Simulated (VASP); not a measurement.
# VGa3Co (Cmcm) in VASP: further runs

The runs below take VGa3Co through single point, with r2SCAN, PBE.

Everything below comes from runs of VASP 6.6.1. Logs are shortened: lines on timing, memory, paths and dates and some standing lists are left out, and cuts for length are marked.

## (1) Starting point

Symmetry: Cmcm, No. 63, orthorhombic system. Conventional cell: a = 3.712 Å, b = 21.429 Å, c = 3.639 Å, α = 90.00°, β = 90.00°, γ = 90.00°. Co (site symmetry m2m) has 2 Ga at 2.16 Å as nearest neighbours. Ga (site symmetry m2m) has 2 Ga at 1.87 Å as nearest neighbours. Ga (site symmetry m2m) is surrounded by 2 Ga at 1.87 Å. Ga (site symmetry m2m) has 2 Ga at 2.11 Å as nearest neighbours. Around V (site symmetry m2m) lie 12 Ga at 2.79 to 3.13 Å.

The cell was built by a generator and needn't be a form met in nature.

## (2) Single point, r2SCAN

File POSCAR:

```
VGa3Co
1.0
    3.7119420000      0.0000000000      0.0000000000
    1.8559710000    -10.7145700000      0.0000000000
    0.0000000000      0.0000000000     -3.6386800000
Co Ga V
2 6 2
Direct
    0.2050000000      0.5900000000      0.7500000000
    0.7950000000      0.4100000000      0.2500000000
    0.6530000000      0.6940000000      0.7500000000
    0.3470000000      0.3060000000      0.2500000000
    0.3260000000      0.3480000000      0.7500000000
    0.6740000000      0.6520000000      0.2500000000
    0.5250000000      0.9500000000      0.7500000000
    0.4750000000      0.0500000000      0.2500000000
    0.9280000000      0.1440000000      0.7500000000
    0.0720000000      0.8560000000      0.2500000000
```

File INCAR.step1:

```
ALGO = Normal
EDIFF = 1E-4
ENCUT = 520
GGA = PE
ISMEAR = -1
LASPH = T
LCHARG = F
LREAL = F
LWAVE = T
NBANDS = 72
NELM = 100
PREC = Accurate
SIGMA = 0.0211
```

File INCAR.step2:

```
ALGO = Normal
EDIFF = 1E-6
ENCUT = 520
ISIF = 2
ISMEAR = -1
ISTART = 1
LASPH = T
LCHARG = F
LMIXTAU = T
LREAL = F
LWAVE = F
METAGGA = R2SCAN
NBANDS = 72
NELM = 100
PREC = Accurate
SIGMA = 0.0211
```

File KPOINTS:

```
k-points
0
Gamma
  5 5 5
```

Potentials or basis: VASP PAW PBE potentials, release 64 (Co, Ga_d, V_sv).

Launch:

```
$ cat potpaw_PBE.64/Co/POTCAR potpaw_PBE.64/Ga_d/POTCAR potpaw_PBE.64/V_sv/POTCAR > POTCAR
$ cp INCAR.step1 INCAR
$ mpirun -np 1 vasp_std > vasp.out
$ cp INCAR.step2 INCAR
$ mpirun -np 1 vasp_std > vasp.out
```

OUTCAR:

```text
EDIFF = 1E-6
   ENCUT = 520
   ISIF = 2
   ISMEAR = -1
   ISTART = 1
   LASPH = T
   LREAL = F
   METAGGA = R2SCAN
   NELM = 100
   PREC = Accurate

 ion  position               nearest neighbor table
   1  0.205  0.590  0.750-   3 2.16   3 2.16   5 2.59   6 2.68   6 2.68   6 2.68   6 2.68
   2  0.795  0.410  0.250-   4 2.16   4 2.16   6 2.59   5 2.68   5 2.68   5 2.68   5 2.68
   3  0.653  0.694  0.750-   6 1.87   6 1.87   1 2.16   1 2.16   7 2.74
   4  0.347  0.306  0.250-   5 1.87   5 1.87   2 2.16   2 2.16   8 2.74
   5  0.326  0.348  0.750-   4 1.87   4 1.87   1 2.59   2 2.68   2 2.68   2 2.68   2 2.68   9 2.87
                             9 2.87
   6  0.674  0.652  0.250-   3 1.87   3 1.87   2 2.59   1 2.68   1 2.68   1 2.68   1 2.68  10 2.87
                            10 2.87
   7  0.525  0.950  0.750-   8 2.11   8 2.11   3 2.74   9 2.79   9 2.79  10 2.79  10 2.79  10 2.79
                            10 2.79
   8  0.475  0.050  0.250-   7 2.11   7 2.11   4 2.74  10 2.79  10 2.79   9 2.79   9 2.79   9 2.79
                             9 2.79
   9  0.928  0.144  0.750-   7 2.79   7 2.79   8 2.79   8 2.79   8 2.79   8 2.79   5 2.87   5 2.87

  10  0.072  0.856  0.250-   8 2.79   8 2.79   7 2.79   7 2.79   7 2.79   7 2.79   6 2.87   6 2.87

  LATTYP: Found a base centered orthorhombic cell.
 ALAT       =     3.7119420000
 B/A-ratio  =     5.7730266260
 C/A-ratio  =     0.9802631614

  Lattice vectors:

 A1 = (   1.8559710000,  10.7145700000,   0.0000000000)
 A2 = (   1.8559710000, -10.7145700000,   0.0000000000)
 A3 = (   0.0000000000,   0.0000000000,  -3.6386800000)

Analysis of symmetry for initial positions (statically):
=====================================================================
 Subroutine PRICEL returns:
 Original cell was already a primitive cell.

 Routine SETGRP: Setting up the symmetry group for a
 base centered orthorhombic supercell.

 Subroutine GETGRP returns: Found  8 space group operations
 (whereof  4 operations were pure point group operations)
 out of a pool of  8 trial point group operations.

The static configuration has the point symmetry C_2h.
 The point group associated with its full space group is D_2h.

Analysis of symmetry for dynamics (positions and initial velocities):
=====================================================================
 Subroutine PRICEL returns:
 Original cell was already a primitive cell.

 Routine SETGRP: Setting up the symmetry group for a
 base centered orthorhombic supercell.

 Subroutine GETGRP returns: Found  8 space group operations
 (whereof  4 operations were pure point group operations)
 out of a pool of  8 trial point group operations.

The dynamic configuration has the point symmetry C_2h.
 The point group associated with its full space group is D_2h.

 Subroutine INISYM returns: Found  8 space group operations
 (whereof  4 operations are pure point group operations),
 and found     1 'primitive' translations

----------------------------------------------------------------------------------------

                                     Primitive cell

  volume of cell :     144.7171

  direct lattice vectors                    reciprocal lattice vectors
     3.711942000  0.000000000  0.000000000     0.269400761  0.046665428  0.000000000
     1.855971000-10.714570000  0.000000000     0.000000000 -0.093330857  0.000000000
     0.000000000  0.000000000 -3.638680000     0.000000000  0.000000000 -0.274824937

  length of vectors
     3.711942000 10.874127029  3.638680000     0.273412568  0.093330857  0.274824937

  position of ions in fractional coordinates (direct lattice)
     0.205000000  0.590000000  0.750000000
     0.795000000  0.410000000  0.250000000
     0.653000000  0.694000000  0.750000000
     0.347000000  0.306000000  0.250000000
     0.326000000  0.348000000  0.750000000
     0.674000000  0.652000000  0.250000000
     0.525000000  0.950000000  0.750000000
     0.475000000  0.050000000  0.250000000
     0.928000000  0.144000000  0.750000000
     0.072000000  0.856000000  0.250000000

  ion indices of the primitive-cell ions
   primitive index   ion index
                 1           1
                 2           2
                 3           3
                 4           4
                 5           5
                 6           6
                 7           7
                 8           8
                 9           9
                10          10

----------------------------------------------------------------------------------------

 KPOINTS: k-points

Automatic generation of k-mesh.
 Grid dimensions read from file:
 generate k-points for:    5    5    5

 Generating k-lattice:

  Cartesian coordinates                     Fractional coordinates (reciprocal lattice)
     0.053880152  0.009333086  0.000000000     0.200000000  0.000000000  0.000000000
     0.000000000 -0.018666171  0.000000000     0.000000000  0.200000000  0.000000000
     0.000000000  0.000000000 -0.054964987     0.000000000  0.000000000  0.200000000

  Length of vectors
     0.054682514  0.018666171  0.054964987

  Shift w.r.t. Gamma in fractional coordinates (k-lattice)
     0.000000000  0.000000000  0.000000000

 Subroutine IBZKPT returns following result:
 ===========================================

 Found     27 irreducible k-points:

 Following reciprocal coordinates:
            Coordinates               Weight
  0.000000  0.000000  0.000000      1.000000
  0.200000  0.000000  0.000000      4.000000
  0.400000 -0.000000  0.000000      4.000000
  0.000000  0.200000  0.000000      2.000000
  0.400000  0.200000  0.000000      2.000000
 -0.400000  0.200000  0.000000      4.000000
[... 16 lines left out ...]
  0.400000  0.200000  0.400000      4.000000
 -0.400000  0.200000  0.400000      8.000000
 [... further k-points ...]
   k-points           NKPTS =     27   k-points in BZ     NKDIM =     27   number of bands    NBANDS=     72
   number of dos      NEDOS =    301   number of ions     NIONS =     10
   total plane-waves  NPLWV =  65856
   dimension x,y,z NGX =    28 NGY =   84 NGZ =   28
   dimension x,y,z NGXF=    56 NGYF=  168 NGZF=   56
   ions per type =               2   6   2
   NGX,Y,Z   is equivalent  to a cutoff of  12.54, 12.84, 12.79 a.u.
   NGXF,Y,Z  is equivalent  to a cutoff of  25.08, 25.68, 25.59 a.u.
 SYSTEM =  unknown system
   PREC   = accura    normal or accurate (medium, high low for compatibility)
   ISTART =      1    job   : 0-new  1-cont  2-samecut
   ICHARG =      0    charge: 1-file 2-atom 10-const
   ISPIN  =      1    spin polarized calculation?
   LNONCOLLINEAR =      F non collinear calculations
   LSORBIT =      F    spin-orbit coupling
   LASPH  =      T    aspherical Exc in radial PAW
   ENCUT  =  520.0 eV  38.22 Ry    6.18 a.u.   6.90 20.22  6.77*2*pi/ulx,y,z
   NELM   =    100;   NELMIN=  2; NELMDL=  0     # of ELM steps
   EDIFF  = 0.1E-05   stopping-criterion for ELM
   LREAL  =      F    real-space projection
   EDIFFG = 0.1E-04   stopping-criterion for IOM
   NSW    =      0    number of steps for IOM
   IBRION =     -1    ionic relax: 0-MD 1-quasi-New 2-CG
   NFREE  =      0    steps in history (QN), initial steepest desc. (CG)
   ISIF   =      2    stress and relaxation
   ISYM   =      2    0-nonsym 1-usesym 2-fastsym
   POTIM  = 0.5000    time-step for ionic-motion
   TEBEG  =    0.0;   TEEND  =   0.0 temperature during run
   PSTRESS=    0.0 pullay stress
   NELECT =     122.0000    total number of electrons
   NUPDOWN=      -1.0000    fix difference up-down
   EMIN   =  10.00;   EMAX   =-10.00  energy-range for DOS
   EFERMI =   0.00;   METHOD = LEGACY
   ISMEAR =    -1;   SIGMA  =   0.02  broadening in eV -4-tet -1-fermi 0-gaus
   EFERMI_NEDOS =   21; number of points for ismear=-14 and -15
   IALGO  =     38    algorithm
   IMIX   =      4    mixing-type and parameters
     AMIX     =   0.40;   BMIX     =  1.00
     AMIX_MAG =   1.60;   BMIX_MAG =  1.00
  volume/ion in A,a.u.               =      14.47        97.66
  Fermi-wavevector in a.u.,A,eV,Ry     =   1.546518  2.922494 32.541278  2.391716
  Thomas-Fermi vector in A             =   2.651742
   LORBIT       =      0    0 simple, 1 ext, 2 COOP (PROOUT), +10 PAW based schemes
   METAGGA = R2SCAN    functional components
   LHFCALC =     F    Hartree Fock is set to
   AEXX    =    0.0000 exact exchange contribution
   IVDW    =     0    specifies the selected vdW correction
   LEPSILON=     F    determine dielectric tensor
   LRPA    =     F    only Hartree local field effects (RPA)
 non-spin polarized calculation
  energy-cutoff  :      520.00
  volume of cell :      144.72
 maximum number of plane-waves:      3918
   NGX = 13   NGY = 41   NGZ = 13

 number of electron     121.9999997 magnetization

 Free energy of the ion-electron system (eV)
  ---------------------------------------------------
  ext. energy  EPLUGINS =         0.00000000
  ---------------------------------------------------
  free energy    TOTEN  =      -109.45518124 eV

  energy without entropy =     -109.44303500  energy(sigma->0) =     -109.44910812

 E-fermi :   8.0228     XC(G=0): -13.2665

 val. band max:        8.0056633248   @ k =  -0.2000   0.4000   0.2000
 cond. band min:       8.0345512817   @ k =  -0.2000   0.2000   0.2000
 fundamental gap:      0.0288879569
 Fermi energy:         8.0228202397

 k-point     1 :       0.0000    0.0000    0.0000
  band No.  band energies     occupation
      1     -59.2305      2.00000
      2     -59.2290      2.00000
      3     -32.0345      2.00000
      4     -32.0157      2.00000
      5     -31.9212      2.00000
      6     -31.9187      2.00000
[... 64 lines left out ...]
     71      11.4525      0.00000
     72      12.1084      0.00000
[... 1723 lines left out ...]
     71      10.0609      0.00000
     72      10.3844      0.00000

 [... further k-points ...]

------------------------ aborting loop because EDIFF is reached ----------------------------------------

  FORCE on cell =-STRESS in cart. coord.  units (eV):
  Direction    XX          YY          ZZ          XY          YZ          ZX
  --------------------------------------------------------------------------------------
  -------------------------------------------------------------------------------------
  Total       -3.6094638     -1.2207792     87.7841965      0.0000000      0.0000000      0.0000000
  in kB      -39.9607364    -13.5153690    971.8676564      0.0000000      0.0000000      0.0000000
  external PRESSURE =     306.1305170 kB  Pullay stress =       0.0000000 kB

 VOLUME and BASIS-vectors are now :
 -----------------------------------------------------------------------------
  energy-cutoff  :      520.00
  volume of cell :      144.72
      direct lattice vectors                 reciprocal lattice vectors
     3.711942000  0.000000000  0.000000000     0.269400761  0.046665428  0.000000000
     1.855971000-10.714570000  0.000000000     0.000000000 -0.093330857  0.000000000
     0.000000000  0.000000000 -3.638680000     0.000000000  0.000000000 -0.274824937

 POSITION                                       TOTAL-FORCE (eV/Angst)
 -----------------------------------------------------------------------------------
      1.85597     -6.32160     -2.72901        -0.000000      2.273764      0.000000
      3.71194     -4.39297     -0.90967         0.000000     -2.273764     -0.000000
      3.71194     -7.43591     -2.72901         0.000000     -8.574744      0.000000
      1.85597     -3.27866     -0.90967         0.000000      8.574744      0.000000
      1.85597     -3.72867     -2.72901         0.000000     -6.415461      0.000000
      3.71194     -6.98590     -0.90967        -0.000000      6.415461     -0.000000
      3.71194    -10.17884     -2.72901        -0.000000      4.253334     -0.000000
      1.85597     -0.53573     -0.90967         0.000000     -4.253334      0.000000
      3.71194     -1.54290     -2.72901         0.000000     -0.612687      0.000000
      1.85597     -9.17167     -0.90967        -0.000000      0.612687      0.000000
 -----------------------------------------------------------------------------------
    total drift:                                0.000000     -0.000000      0.000000

  FREE ENERGIE OF THE ION-ELECTRON SYSTEM (eV)
  ---------------------------------------------------
  free  energy   TOTEN  =      -109.4551812362 eV

  energy  without entropy=     -109.4430350005  energy(sigma->0) =     -109.44910812
```

It took 15 min on 1 thread of Intel Xeon Platinum 8488C (Sapphire Rapids), shared host; peak memory 0.4 GiB.

What came out:

* Free energy: -109.4552 eV
* Pressure: 30.6 GPa
* Largest force: 8.575 eV/Å
* Band gap on the k mesh: none (metal or under the smearing width)

Forces on the atoms (eV/Å):
```
Co   0.000  2.274  0.000
Co   0.000 -2.274  0.000
Ga   0.000 -8.575  0.000
Ga   0.000  8.575  0.000
Ga   0.000 -6.415  0.000
Ga   0.000  6.415  0.000
Ga   0.000  4.253  0.000
Ga   0.000 -4.253  0.000
V    0.000 -0.613  0.000
V    0.000  0.613  0.000
```

Levels at points of the mesh, in eV from the Fermi level:
```csv
k point,band 57,band 58,band 59,band 60,band 61,band 62,band 63,band 64,band 65,band 66
"(0.00, 0.00, 0.00)",-1.02,-0.99,-0.87,-0.84,0.17,0.20,0.26,0.76,0.77,1.01
```

Caveat: the pressure on the cell as given is tens of GPa; the PAW data sets were made with another functional, which shifts forces and pressure a little. Spin polarisation is off, so any magnetic state and its effect on volume and gap are missing.

## (3) Single point, r2SCAN

POSCAR is that of step 2.

File INCAR.step1:

```
SYSTEM = VGa3Co
  PREC = Accurate
  ENCUT = 520
  ISMEAR = -1
  SIGMA = 0.0211
  LREAL = .FALSE.
  LASPH = .TRUE.
  NELM = 60
  NBANDS = 72
  GGA = PE
  ALGO = Normal
  EDIFF = 1E-4
  LWAVE = .TRUE.
  LCHARG = .FALSE.
```

File INCAR.step2:

```
SYSTEM = VGa3Co
  PREC = Accurate
  ENCUT = 520
  EDIFF = 1E-6
  ISMEAR = -1
  SIGMA = 0.0211
  LREAL = .FALSE.
  LASPH = .TRUE.
  NELM = 60
  ALGO = Normal
  ISIF = 2
  LWAVE = .FALSE.
  LCHARG = .FALSE.
  METAGGA = R2SCAN
  LMIXTAU = .TRUE.
  NBANDS = 72
  ISTART = 1
```

File KPOINTS:

```
Automatic mesh
0
G
  5 5 5
  0 0 0
```

Potentials or basis: VASP PAW PBE potentials, release 64 (Co, Ga_d, V_sv).

Launch:

```
$ cat potpaw_PBE.64/Co/POTCAR potpaw_PBE.64/Ga_d/POTCAR potpaw_PBE.64/V_sv/POTCAR > POTCAR
$ cp INCAR.step1 INCAR
$ mpirun -np 1 vasp_std > vasp.out
$ cp INCAR.step2 INCAR
$ mpirun -np 1 vasp_std > vasp.out
```

Wall time 11 min (1 thread of Intel Xeon 6975P-C (Granite Rapids), shared host); peak memory 0.41 GiB.

Results (log left out):

```
Free energy            : -109.4552 eV
Pressure               : 30.6 GPa
Largest force          : 8.575 eV/Å
Band gap on the k mesh : none (metal or under the smearing width)
```

Forces on the atoms (eV/Å):
```
Co   0.000  2.274  0.000
Co   0.000 -2.274  0.000
Ga   0.000 -8.575  0.000
Ga   0.000  8.575  0.000
Ga   0.000 -6.415  0.000
Ga   0.000  6.415  0.000
Ga   0.000  4.253  0.000
Ga   0.000 -4.253  0.000
V    0.000 -0.613  0.000
V    0.000  0.613  0.000
```

Stress tensor (GPa, compression positive):
```
-4.00  0.00  0.00
 0.00 -1.35  0.00
 0.00  0.00 97.19
```

Levels at points of the mesh, in eV from the Fermi level:
```
           k point  band 57  band 58  band 59  band 60  band 61  band 62  band 63  band 64  band 65  band 66
(0.00, 0.00, 0.00)    -1.02    -0.99    -0.87    -0.84     0.17     0.20     0.26     0.76     0.77     1.01
```

Caveat: the pressure on the cell as given is tens of GPa; the PAW data sets were made with another functional, which shifts forces and pressure a little.

## (4) Single point, PBE

File INCAR:

```
SYSTEM = VGa3Co
  PREC = Accurate
  ENCUT = 520
  EDIFF = 1E-6
  ISMEAR = -1
  SIGMA = 0.0211
  LREAL = .FALSE.
  LASPH = .TRUE.
  NELM = 60
  ALGO = Fast
  ISIF = 2
  LWAVE = .FALSE.
  LCHARG = .FALSE.
  GGA = PE
  NBANDS = 72
```

KPOINTS is that of step 3.

POSCAR is that of step 3.

Launch:

```
$ cat potpaw_PBE.64/Co/POTCAR potpaw_PBE.64/Ga_d/POTCAR potpaw_PBE.64/V_sv/POTCAR > POTCAR
$ mpirun -np 1 vasp_std > vasp.out
```

It took 4.7 min on 1 thread of Intel Xeon 6975P-C (Granite Rapids), shared host; peak memory 0.39 GiB.

Results (log left out):

```
Free energy            : -35.4887 eV
Pressure               : 34.8 GPa
Largest force          : 8.770 eV/Å
Band gap on the k mesh : none (metal or under the smearing width)
```

Forces on the atoms (eV/Å):
```
Co   0.000  2.412  0.000
Co   0.000 -2.412  0.000
Ga   0.000 -8.770  0.000
Ga   0.000  8.770  0.000
Ga   0.000 -6.424  0.000
Ga   0.000  6.424  0.000
Ga   0.000  4.368  0.000
Ga   0.000 -4.368  0.000
V    0.000 -0.503  0.000
V    0.000  0.503  0.000
```

Stress tensor (GPa, compression positive):
```
 -0.03   0.00   0.00
  0.00   2.24   0.00
  0.00   0.00 102.05
```

Levels at points of the mesh, in eV from the Fermi level:
| k point | band 58 | band 59 | band 60 | band 61 | band 62 | band 63 | band 64 | band 65 |
| --- | --- | --- | --- | --- | --- | --- | --- | --- |
| (0.00, 0.00, 0.00) | -0.97 | -0.80 | -0.77 | 0.18 | 0.25 | 0.33 | 0.79 | 0.81 |

Caveat: the pressure on the cell as given is tens of GPa; forces of over 1 eV/Å show positions far from the minimum, so gaps and moduli don't describe the material at rest. Spin polarisation is off, so any magnetic state and its effect on volume and gap are missing.
